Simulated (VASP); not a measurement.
Output of a VASP run:

**OSZICAR**
```
...
DAV:   5    -0.398536548664E+02   -0.16479E-05   -0.25090E-05  1174   0.247E-02    0.130E-02
DAV:   6    -0.398536553208E+02   -0.45440E-06   -0.19960E-06   811   0.694E-03
   6 F= -.42684973E+02 E0= -.42684973E+02  d E =-.675903E-03
       N       E                     dE             d eps       ncg     rms          rms(c)
DAV:   1    -0.398515905572E+02    0.20643E-02   -0.10759E-01  1006   0.221E+00    0.421E-01
DAV:   2    -0.398494608768E+02    0.21297E-02   -0.26335E-02  1127   0.942E-01    0.207E-01
DAV:   3    -0.398485462044E+02    0.91467E-03   -0.52637E-03  1118   0.308E-01    0.646E-02
DAV:   4    -0.398484614964E+02    0.84708E-04   -0.62119E-04  1027   0.147E-01    0.478E-02
DAV:   5    -0.398484713038E+02   -0.98074E-05   -0.43921E-05  1418   0.325E-02    0.299E-02
DAV:   6    -0.398484694977E+02    0.18061E-05   -0.29972E-05  1042   0.216E-02    0.478E-03
DAV:   7    -0.398484693618E+02    0.13581E-06   -0.33765E-06   824   0.113E-02
   7 F= -.42685514E+02 E0= -.42685514E+02  d E =-.540260E-03
       N       E                     dE             d eps       ncg     rms          rms(c)
DAV:   1    -0.398513219100E+02   -0.28524E-02   -0.51066E-01   999   0.482E+00    0.921E-01
DAV:   2    -0.398411903192E+02    0.10132E-01   -0.12353E-01  1127   0.204E+00    0.450E-01
DAV:   3    -0.398369112620E+02    0.42791E-02   -0.24787E-02  1118   0.667E-01    0.142E-01
DAV:   4    -0.398364991669E+02    0.41210E-03   -0.29658E-03  1049   0.322E-01    0.105E-01
DAV:   5    -0.398365330255E+02   -0.33859E-04   -0.19401E-04  1410   0.706E-02    0.648E-02
DAV:   6    -0.398365207551E+02    0.12270E-04   -0.12813E-04  1178   0.448E-02    0.102E-02
DAV:   7    -0.398365201792E+02    0.57595E-06   -0.15609E-05  1113   0.238E-02    0.470E-03
DAV:   8    -0.398365199287E+02    0.25046E-06   -0.47832E-07   629   0.435E-03
   8 F= -.42686056E+02 E0= -.42686056E+02  d E =-.108237E-02
       N       E                     dE             d eps       ncg     rms          rms(c)
DAV:   1    -0.398415841880E+02   -0.50640E-02   -0.44773E-02   999   0.153E+00    0.403E-01
DAV:   2    -0.398408527069E+02    0.73148E-03   -0.90896E-03  1117   0.564E-01    0.109E-01
DAV:   3    -0.398405662364E+02    0.28647E-03   -0.33548E-03  1077   0.240E-01    0.894E-02
DAV:   4    -0.398404685143E+02    0.97722E-04   -0.43975E-04  1113   0.124E-01    0.183E-02
DAV:   5    -0.398404651768E+02    0.33375E-05   -0.58083E-05  1333   0.397E-02    0.164E-02
DAV:   6    -0.398404629501E+02    0.22267E-05   -0.49815E-06  1037   0.128E-02    0.615E-03
DAV:   7    -0.398404613110E+02    0.16391E-05   -0.11132E-06   629   0.611E-03    0.117E-03
DAV:   8    -0.398404613015E+02    0.95397E-08   -0.87264E-08   566   0.193E-03
   9 F= -.42685936E+02 E0= -.42685936E+02  d E =0.120166E-03
       N       E                     dE             d eps       ncg     rms          rms(c)
DAV:   1    -0.398386408868E+02    0.18204E-02   -0.15512E-02   999   0.900E-01    0.239E-01
DAV:   2    -0.398383839231E+02    0.25696E-03   -0.30901E-03  1117   0.330E-01    0.633E-02
DAV:   3    -0.398382918726E+02    0.92051E-04   -0.11317E-03  1077   0.140E-01    0.523E-02
DAV:   4    -0.398382616736E+02    0.30199E-04   -0.15010E-04  1121   0.724E-02    0.109E-02
DAV:   5    -0.398382633896E+02   -0.17161E-05   -0.20788E-05  1287   0.237E-02    0.982E-03
DAV:   6    -0.398382642637E+02   -0.87404E-06   -0.18215E-06   775   0.784E-03
  10 F= -.42686146E+02 E0= -.42686146E+02  d E =-.903159E-04
```

### OUTCAR
```
------------------------ aborting loop because EDIFF is reached ----------------------------------------
  Edisp (eV):   -2.84788
  FORCE on cell =-STRESS in cart. coord.  units (eV):
  Direction    XX          YY          ZZ          XY          YZ          ZX
  --------------------------------------------------------------------------------------
  Total      -0.03191    -0.03191    -0.05643     0.00000    -0.00000     0.00000
  in kB      -0.42743    -0.42743    -0.75574     0.00000    -0.00000     0.00000
  external pressure =       -0.54 kB  Pullay stress =        0.00 kB
  volume of cell :      119.62
      direct lattice vectors                 reciprocal lattice vectors
     1.641496706 -2.843156115 -0.000000000     0.304600063 -0.175860902 -0.000000000
     1.641496706  2.843156115  0.000000000     0.304600063  0.175860902 -0.000000000
     0.000000000  0.000000000 12.815951611     0.000000000 -0.000000000  0.078027760
  FREE ENERGIE OF THE ION-ELECTRON SYSTEM (eV)
  ---------------------------------------------------
  free  energy   TOTEN  =       -42.6861461394 eV

  energy  without entropy=      -42.6861461394  energy(sigma->0) =      -42.68614614

 reached required accuracy - stopping structural energy minimisation
```
(Selected blocks of OUTCAR.)

**POSCAR**
```
MoSe2
1
    1.6396715637    -2.8399948736     0.0000000000
    1.6396715637     2.8399948736     0.0000000000
   -0.0000000000     0.0000000000    12.9290978071
Mo Se
2 4
Direct
  0.3333330000   0.6666670000   0.2500000000
  0.6666670000   0.3333330000   0.7500000000
  0.3333330000   0.6666670000   0.8795412816
  0.6666670000   0.3333330000   0.3795412816
  0.6666670000   0.3333330000   0.1204587184
  0.3333330000   0.6666670000   0.6204587184
```

Reconstruct the remaining input files.

Several could match; the one computed here: the input of the run itself, PBE GGA with D4 dispersion, plane waves, VASP's PBE PAW potentials (set 64).

**KPOINTS**
```
kpoints
0
Gamma
7 7 2
```

INCAR:
```
SYSTEM=MoSe2
GGA=PE   # PBE
IBRION=2   # conjugate gradients
LWAVE=.FALSE.
NELM=100   # most electronic steps
LCHARG=.FALSE.
LASPH=.TRUE.   # aspherical one-centre terms
PREC=Accurate
NSW=60
LREAL=.FALSE.   # projection in real space or not
ALGO=Normal
EDIFFG=-0.02   # ionic stop
IVDW=13
ENCUT=520   # plane-wave cut-off (eV)
EDIFF=1E-6
ISIF=3   # ions, shape and volume
SIGMA=0.05
ISMEAR=0   # Gaussian
LMAXMIX=4
```

POTCAR, in this order: Mo_sv Se (PBE.64 set). Program: vasp_std.

The compound is MoSe2 in the 2H layered structure. This run relaxes it. Symmetry was kept, so distortions that lower it aren't found. The start is the result of an earlier pass.
